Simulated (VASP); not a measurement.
Method: PBE GGA, VASP's PBE PAW potentials (set 64) (plane waves; VASP 6.6.1).

VASP ran on this input.

### INCAR
```
! general
SYSTEM     = Zr32O63
PREC       = Normal
ENCUT      = 400
LREAL      = Auto
LASPH      = .True.
ISYM       = 0
NELECT     = 761.0

! electronic loop
EDIFF      = 1E-6
NELM       = 100
NELMIN     = 4
ALGO       = Fast
LMAXMIX    = 4

! smearing
ISMEAR     = 0
SIGMA      = 0.05

! functional
GGA        = PE

! spin
ISPIN      = 2
NUPDOWN    = 1

! output
LWAVE      = .True.
LCHARG     = .False.
LORBIT     = 11

! other
LHYPERFINE = .True.
```

### KPOINTS
```
Regular mesh
0
Gamma
1 1 1
0 0 0
```

### POSCAR
```
Zr32O63
1
   10.3674809375     0.0000000000    -0.0163800934
    0.0000000000    10.5040183098     0.0000000000
   -1.7745294596     0.0000000000    10.5784992916
Zr O
32 63
Direct
  0.3599451120   0.4830082093   0.3891295148
  0.1373847930   0.0209540851   0.1047054401
  0.1395389285   0.2267923831   0.3546499505
  0.3612960654   0.2709451408   0.1453722258
  0.3615549396   0.4790531360   0.8953202764
  0.1362371558   0.0197818991   0.6038519738
  0.1357302470   0.2285502857   0.8562770275
  0.3556540235   0.2636415027   0.6489964093
  0.3621886856   0.9767603548   0.3947852603
  0.1364354013   0.5218564983   0.1038532762
  0.1364671616   0.7287911661   0.3545264923
  0.3620554664   0.7718116987   0.1445384575
  0.3627250612   0.9775005292   0.8954620638
  0.1386646824   0.5226981038   0.6061576569
  0.1378455909   0.7287875925   0.8551912742
  0.3621568883   0.7708103447   0.6452627528
  0.8639780087   0.4767690784   0.3941863348
  0.6379372098   0.0228241609   0.1046254524
  0.6370577978   0.2283764649   0.3555827975
  0.8623021294   0.2707794862   0.1450823691
  0.8619108299   0.4784100505   0.8958375158
  0.6373719081   0.0217727265   0.6041024240
  0.6380585794   0.2304466068   0.8530833841
  0.8625595129   0.2710672770   0.6445789184
  0.8603707269   0.9785481980   0.3938912533
  0.6378015701   0.5209815768   0.1056959659
  0.6375722796   0.7272592388   0.3553803819
  0.8610208943   0.7716623792   0.1450742856
  0.8605137731   0.9784381431   0.8953481684
  0.6479897465   0.5259810938   0.6066464615
  0.6372059968   0.7273515049   0.8558792164
  0.8631745570   0.7743069044   0.6459217824
  0.0328243461   0.0848336954   0.4225034394
  0.4670719168   0.4119634448   0.0751228353
  0.4663713169   0.3358113410   0.3311441429
  0.0343027976   0.1647229418   0.1745571361
  0.2742159368   0.1287313028   0.0114686795
  0.2438775089   0.3701055176   0.4938640508
  0.2240468559   0.3788218492   0.2379198773
  0.2754602987   0.1210780313   0.2622397413
  0.0321323522   0.0849867654   0.9240122032
  0.4690246276   0.3439437336   0.8157775842
  0.0339075265   0.1643134733   0.6740911324
  0.2734123540   0.1250441138   0.5114604927
  0.2247190300   0.3715859521   0.9882412976
  0.2230156583   0.3782241179   0.7390609495
  0.2763798771   0.1231607695   0.7610812153
  0.0361176014   0.5826098792   0.4232731865
  0.4673200840   0.9146114275   0.0754726851
  0.4658242434   0.8322131958   0.3273568363
  0.0324240932   0.6649727431   0.1731573260
  0.2743839606   0.6287646192   0.0115615835
  0.2246988182   0.8695290437   0.4885170549
  0.2252778135   0.8782988560   0.2379100699
  0.2737974901   0.6223170378   0.2601952078
  0.0328724784   0.5850148939   0.9227031483
  0.4667571066   0.9144765892   0.5777060841
  0.4672878387   0.8351680914   0.8256099973
  0.0341567907   0.6657477871   0.6727455891
  0.2770889982   0.6267435686   0.5117714125
  0.2252637737   0.8717523898   0.9881921980
  0.2256628920   0.8792415357   0.7385053375
  0.2745523948   0.6217277281   0.7621388924
  0.5337314504   0.0822355826   0.4217340462
  0.9658862284   0.4146299078   0.0761619572
  0.9696325303   0.3352309039   0.3268479990
  0.5327491821   0.1651970096   0.1744847287
  0.7744191897   0.1285852166   0.0113370369
  0.7251185762   0.3726544908   0.4892000123
  0.7265548059   0.3774234696   0.2388095329
  0.7745568214   0.1212785503   0.2611854199
  0.5313731365   0.0889960766   0.9213784339
  0.9685186363   0.4137102863   0.5760157559
  0.9648212888   0.3340150793   0.8268150503
  0.5337481653   0.1728422620   0.6660357931
  0.7747480890   0.1288869057   0.5112283152
  0.7242292598   0.3712327674   0.9875115304
  0.7246378143   0.3802426015   0.7368818830
  0.7726301264   0.1222349031   0.7613405927
  0.5341538348   0.5807613357   0.4299359652
  0.9656593204   0.9149089964   0.0767126762
  0.9654746139   0.8343662421   0.3268731337
  0.5317983817   0.6615681096   0.1768778801
  0.7741133733   0.6279533316   0.0119785378
  0.7244209317   0.8715781079   0.4884281240
  0.7232852602   0.8781120250   0.2383121498
  0.7745706798   0.6207675341   0.2626712256
  0.5317439449   0.5874220137   0.9271167532
  0.9658624040   0.9157316328   0.5756271573
  0.9670530494   0.8364201508   0.8261015987
  0.5304102903   0.6560723862   0.6757178678
  0.7768015523   0.6296437479   0.5123908000
  0.7239501452   0.8713612170   0.9882310455
  0.7242806942   0.8788526788   0.7381430075
  0.7766027199   0.6233122218   0.7621628399
```

POTCAR, in this order: Zr_sv O (PBE.64 set). Program: vasp_gam. Read from the step before: WAVECAR. The INCAR's line for the spin-polarised start is left out here.

The run wrote:

**OSZICAR**
```
       N       E                     dE             d eps       ncg     rms          rms(c)
DAV:   1    -0.919598801942E+03   -0.91960E+03   -0.98361E-05  2100   0.813E-03    0.552E-03
RMM:   2    -0.919598801697E+03    0.24510E-06   -0.63170E-06  2184   0.263E-03    0.221E-03
RMM:   3    -0.919598801777E+03   -0.80603E-07   -0.75049E-07  1360   0.111E-03    0.126E-03
RMM:   4    -0.919598801857E+03   -0.79715E-07   -0.29156E-07  1331   0.755E-04
   1 F= -.91959880E+03 E0= -.91959880E+03  d E =-.203382E-13  mag=     1.0000
```

**OUTCAR**
```
------------------------ aborting loop because EDIFF is reached ----------------------------------------
  FORCE on cell =-STRESS in cart. coord.  units (eV):
  Direction    XX          YY          ZZ          XY          YZ          ZX
  --------------------------------------------------------------------------------------
  Total      -47.7191990    -50.0801951    -44.9191870      1.3066341      0.5148296     -0.6072681
  in kB      -66.3844053    -69.6688972    -62.4891779      1.8177198      0.7162035     -0.8447989
  external PRESSURE =     -66.1808268 kB  Pullay stress =       0.0000000 kB
  volume of cell :     1151.70
      direct lattice vectors                 reciprocal lattice vectors
    10.367480937  0.000000000 -0.016380093     0.096481017  0.000000000  0.016184565
     0.000000000 10.504018310  0.000000000     0.000000000  0.095201662  0.000000000
    -1.774529460  0.000000000 10.578499292     0.000149394  0.000000000  0.094556428
 POSITION                                       TOTAL-FORCE (eV/Angst)
 -----------------------------------------------------------------------------------
      3.04120      5.07353      4.11051        -0.002358      0.001394      0.000018
      1.23853      0.22010      1.10538        -0.006318     -0.000699     -0.006278
      0.81733      2.38223      3.74938         0.003338     -0.004681      0.012647
      3.48776      2.84601      1.53190         0.000447     -0.006531     -0.010134
      2.15964      5.03198      9.46522        -0.001878      0.000479     -0.012688
      0.34088      0.20779      6.38562         0.009910      0.010513     -0.005193
     -0.11231      2.40070      9.05590        -0.001310      0.003187      0.006225
      2.53557      2.76930      6.85958        -0.003079     -0.010910     -0.006346
      3.05443     10.25991      4.17030        -0.007179      0.008964      0.015561
      1.23020      5.48159      1.09638         0.006583      0.003733     -0.005155
      0.78570      7.65524      3.74812         0.006441      0.014435      0.004479
      3.49712      8.10712      1.52307        -0.000856     -0.000545     -0.005582
      2.17152     10.26768      9.46670        -0.001066     -0.000572      0.008051
      0.36196      5.49043      6.40997         0.002459     -0.002781      0.000763
     -0.08845      7.65520      9.04438         0.000146      0.006466      0.002683
      2.60962      8.09661      6.81998        -0.005965      0.015608     -0.005074
      8.25778      5.00799      4.15575        -0.010769      0.000596      0.001351
      6.42814      0.23975      1.09633        -0.011327     -0.006244      0.007456
      5.97369      2.39887      3.75110         0.004220     -0.015761      0.011648
      8.68245      2.84427      1.52063        -0.005511     -0.005751     -0.004800
      7.34615      5.02523      9.46250         0.010397     -0.002338     -0.006799
      5.53594      0.22870      6.38006        -0.001571     -0.008422     -0.011926
      5.10124      2.42062      9.01389        -0.004803     -0.000778      0.009366
      7.79875      2.84730      6.80455         0.009262     -0.005413     -0.001855
      8.22091     10.27869      4.15269         0.008965      0.004095     -0.000754
      6.42484      5.47240      1.10766         0.006223     -0.010448     -0.009119
      5.97939      7.63914      3.74895         0.000978      0.002187      0.013378
      8.66918      8.10556      1.52056         0.017289      0.003723     -0.002388
      7.33254     10.27753      9.45734         0.010806      0.000128      0.001595
      5.64151      5.52492      6.40680        -0.005016     -0.008895     -0.000265
      5.08744      7.64011      9.04348         0.013110      0.014456     -0.000962
      7.80274      8.13333      6.81874        -0.011105     -0.002078      0.009574
     -0.40944      0.89109      4.46891        -0.003011      0.007269     -0.002418
      4.70905      4.32727      0.78704         0.009803     -0.003308     -0.005549
      4.24747      3.52737      3.49537        -0.003711     -0.004385     -0.004246
      0.04588      1.73025      1.84599        -0.004976     -0.003494      0.003196
      2.82258      1.35220      0.11683         0.002205     -0.000628      0.006441
      1.65202      3.88760      5.22035         0.009402      0.001761      0.001005
      1.90061      3.97915      2.51317        -0.005814      0.003836     -0.002629
      2.39048      1.27181      2.76959        -0.000761      0.000016     -0.006682
     -1.30656      0.89270      9.77414         0.001230      0.011213     -0.001821
      3.41498      3.61279      8.62202        -0.005696      0.014733     -0.006948
     -0.84466      1.72595      7.13032        -0.000048     -0.006138     -0.014494
      1.92700      1.31347      5.40601        -0.010399      0.005817      0.005912
      0.57611      3.90315     10.45043         0.015095      0.002108      0.005377
      1.00063      3.97287      7.81450        -0.002521     -0.004002     -0.008605
      1.51480      1.29368      8.04657         0.000090      0.006666     -0.000149
     -0.37666      6.11974      4.47700        -0.015211      0.007639      0.009173
      4.71100      9.60710      0.79073         0.010530     -0.009161      0.000435
      4.24852      8.74158      3.45531         0.005588      0.002490     -0.002625
      0.02888      6.98489      1.83121        -0.015006     -0.002674      0.010882
      2.82415      6.60456      0.11781         0.004565     -0.001678      0.009968
      1.46267      9.13355      5.16410         0.003865     -0.001632     -0.010841
      1.91339      9.22567      2.51304         0.004906     -0.005815      0.000831
      2.37687      6.53683      2.74799         0.001710     -0.002945      0.005165
     -1.29656      6.14501      9.76028        -0.011708     -0.006571      0.011939
      3.81394      9.60568      6.10362         0.006881     -0.005039     -0.011317
      3.37953      8.77262      8.72606         0.008045      0.007894     -0.002265
     -0.83969      6.99303      7.11608        -0.008902     -0.007982      0.008359
      1.96456      6.58333      5.40923        -0.018685     -0.003393     -0.003973
      0.58184      9.15690     10.44990         0.002303     -0.000713      0.000375
      1.02906      9.23557      7.80858         0.004683     -0.002707     -0.006189
      1.49398      6.53064      8.05779         0.004767      0.001301     -0.003567
      4.78507      0.86380      4.45257         0.005862      0.025675      0.006482
      9.87866      4.35528      0.78986         0.003043     -0.000719     -0.005499
      9.47265      3.52127      3.44168         0.006530     -0.003875     -0.008406
      5.21364      1.73523      1.83706        -0.004922     -0.005679     -0.003892
      8.00866      1.35066      0.10724         0.005309      0.001801      0.004038
      6.64955      3.91437      5.16312        -0.000639      0.000018     -0.005448
      7.10877      3.96446      2.51435        -0.004268      0.004388     -0.005204
      7.56672      1.27391      2.75026        -0.005391      0.006365     -0.001080
      3.87399      0.93482      9.73810         0.003922      0.000629      0.007218
      9.01894      4.34562      6.07752         0.001852     -0.000254     -0.005089
      8.53556      3.50850      8.73066         0.000287      0.016720      0.001881
      4.35172      1.81554      7.03692        -0.014755     -0.008583      0.017472
      7.12500      1.35383      5.39534         0.000608      0.004615      0.001035
      5.75606      3.89944     10.43453        -0.003222     -0.001934      0.004284
      6.20505      3.99408      7.78323         0.000216      0.003816     -0.007471
      6.65921      1.28396      8.04119         0.006477     -0.000650      0.010051
      4.77490      6.10033      4.53933        -0.005089      0.005495      0.001393
      9.87533      9.61022      0.79569        -0.002097     -0.007050     -0.001369
      9.42949      8.76420      3.44201         0.004425     -0.000103     -0.010600
      5.19953      6.94912      1.86239        -0.014962     -0.009924      0.003680
      8.00435      6.59603      0.11403         0.000044     -0.000325      0.002146
      6.64369      9.15507      5.15497        -0.000753     -0.006306      0.001544
      7.07575      9.22370      2.50914         0.002667     -0.004306     -0.003782
      7.56423      6.52055      2.76598        -0.002493     -0.004654      0.006040
      3.86765      6.17029      9.79879         0.008161      0.001069     -0.001227
      8.99209      9.61886      6.07345        -0.004907     -0.012198     -0.005696
      8.55996      8.78577      8.72307        -0.010467      0.006050     -0.001141
      4.29994      6.89140      7.13939         0.006154      0.002465      0.007730
      7.14422      6.61379      5.40760        -0.003256     -0.002632      0.000589
      5.75189      9.15279     10.44214        -0.000136      0.003050      0.006157
      6.19911      9.23148      7.79658         0.013734     -0.010939     -0.005276
      6.69893      6.54728      8.04982        -0.011616      0.000376     -0.004775
 -----------------------------------------------------------------------------------
...
```
(Selected blocks of OUTCAR.)

At this cut-off the stress carries a Pulay error, which pulls relaxed volumes low. The cell is charged, with a uniform compensating background.  The supercell is sampled at Γ alone, which is coarse: total energies, pressure and levels can be off, energies of defects by several tenths of an eV. The run has a spin-polarised start.

The cell is a supercell of monoclinic ZrO2 (baddeleyite, P2_1/c) with one oxygen vacancy in charge state +1.
